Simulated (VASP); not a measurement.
Level of theory: PBE GGA with D4 dispersion, VASP's PBE PAW potentials (set 64) (plane waves; VASP 6.6.1).

The input files of a VASP run:

POSCAR:
```
Li
1
   -1.6736040021     1.6736040021     1.6736040021
    1.6736040021    -1.6736040021     1.6736040021
    1.6736040021     1.6736040021    -1.6736040021
Li
1
Direct
  0.0000000000   0.0000000000   0.0000000000
```

INCAR:
```
SYSTEM = Li
PREC = Accurate; ENCUT = 520; LREAL = .FALSE.
LASPH = .TRUE.
EDIFF = 1E-7; NELM = 100; ALGO = Normal
ISMEAR = 1; SIGMA = 0.1
GGA = PE; IVDW = 13
ISIF = 2
LWAVE = .FALSE.; LCHARG = .FALSE.
```

File KPOINTS:
```
kpoints
0
gamma
  15 15 15
```

POTCAR, in this order: Li_sv (PBE.64 set). Program: vasp_std.

**Question.** Predict the energy per atom (σ→0), dispersion energy, band gap (on the k-mesh).

**Answer.** 
```
Item                                                        Result
------------------------  ----------------------------------------
energy per atom (σ→0)                               -1.919 eV/atom
dispersion energy                                        -0.021 eV
band gap (on the k-mesh)  none (metal, semimetal or under 0.01 eV)
```

File OSZICAR:
```
...
DAV:   6    -0.189797760706E+01    0.94715E-03   -0.35322E-04  1890   0.105E-01    0.110E-01
DAV:   7    -0.189764086828E+01    0.33674E-03   -0.83728E-04  1905   0.178E-01    0.299E-02
DAV:   8    -0.189763711776E+01    0.37505E-05   -0.16284E-05  1260   0.431E-02    0.213E-03
DAV:   9    -0.189763440974E+01    0.27080E-05   -0.86732E-07  1815   0.109E-02    0.565E-04
DAV:  10    -0.189763326191E+01    0.11478E-05   -0.36518E-08   690   0.219E-03    0.720E-04
DAV:  11    -0.189763339381E+01   -0.13190E-06   -0.81087E-09   615   0.138E-03    0.206E-05
DAV:  12    -0.189763340416E+01   -0.10350E-07   -0.14370E-09   630   0.567E-04
   1 F= -.19186315E+01 E0= -.19186016E+01  d E =-.896709E-04
```

The compound is Li in the bcc structure. This cell is one point of a volume scan, at 0.94 of the reference volume.
